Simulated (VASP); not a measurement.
# MoSeS: relaxation of cell and atoms with LDA

The system is MoSeS, a slab with vacuum.

```xyz
3
Lattice="3.1848 0.0000 0.0000 -1.5924 2.7581 0.0000 0.0000 0.0000 21.2290" Properties=species:S:1:pos:R:3 pbc="T T T"
Mo    0.0000    0.0000   10.6730
S     0.0000    1.8387   12.1908
Se    0.0000    1.8387    8.9797
```

The cell was built by a generator and needn't be a form met in nature.

```yaml
Program: VASP 6.6.1
Task: relaxation of cell and atoms
Functional: LDA
Potentials_or_basis: VASP PAW LDA potentials, release 64 (Mo_sv, S, Se)
Cutoff: 600 eV
k_mesh: 12 × 12 × 1
Occupations: gaussian, width 0.03 eV
Spin: collinear spin, ferromagnetic start
Starting_moments: "[1.0, 0.0, 0.0] μB"
Further_INCAR_settings: ALGO = Normal; EDIFF = 1e-07; AMIX = 0.2; BMIX = 0.0001; IBRION = 2; EDIFFG = -0.005; NSW = 90; ISIF = 3
```

```
Relaxed volume                                        : 62.12 Å³/atom
Relaxed cell                                          : a = 3.184 Å, b = 3.184 Å, c = 21.229 Å, α = 90.00°, β = 90.00°, γ = 120.00°
Space group after relaxing (to 0.05 Å)                : P3m1 (No. 156)
Energy gained by relaxing                             : 0.0 meV/atom
Ionic steps                                           : 5
Band gap on the k mesh                                : 1.75 eV, direct
Net moment                                            : 0.00 μB per cell
Valence electrons inside the program's atomic spheres : Mo 12.53; S 3.70; Se 3.90
```

Final structure:
```
Mo S Se
1.0
     3.18378    0.00000    0.00000
    -1.59189    2.75723    0.00000
     0.00000    0.00000   21.22900
Mo S Se
1 1 1
Direct
  0.00000 0.00000 0.50276
  0.33333 0.66667 0.57428
  0.33333 0.66667 0.42296
```

Levels at points of the mesh, in eV from the valence-band top:
Spin up:
| k point | band 9 | band 10 | band 11 | band 12 | band 13 | band 14 | band 15 | band 16 | band 17 | band 18 |
| --- | --- | --- | --- | --- | --- | --- | --- | --- | --- | --- |
| (0.00, 0.00, 0.00) | -2.48 | -2.02 | -1.14 | -1.14 | -0.10 | 3.02 | 3.02 | 3.40 | 3.40 | 5.05 |
| (0.50, 0.00, 0.00) | -4.00 | -3.02 | -1.92 | -0.62 | -0.61 | 2.30 | 2.70 | 3.83 | 4.44 | 5.93 |
Spin down:
```tsv
k point	band 11	band 12	band 13	band 14	band 15	band 16
(0.00, 0.00, 0.00)	-1.14	-1.14	-0.10	3.02	3.02	3.40
(0.50, 0.00, 0.00)	-1.92	-0.62	-0.61	2.30	2.70	3.83
```

It took 11 min on 1 thread of Intel(R) Xeon(R) Platinum 8175M CPU @ 2.50GHz (Skylake/Cascade Lake), on a shared host, peak memory 0.4 GiB.
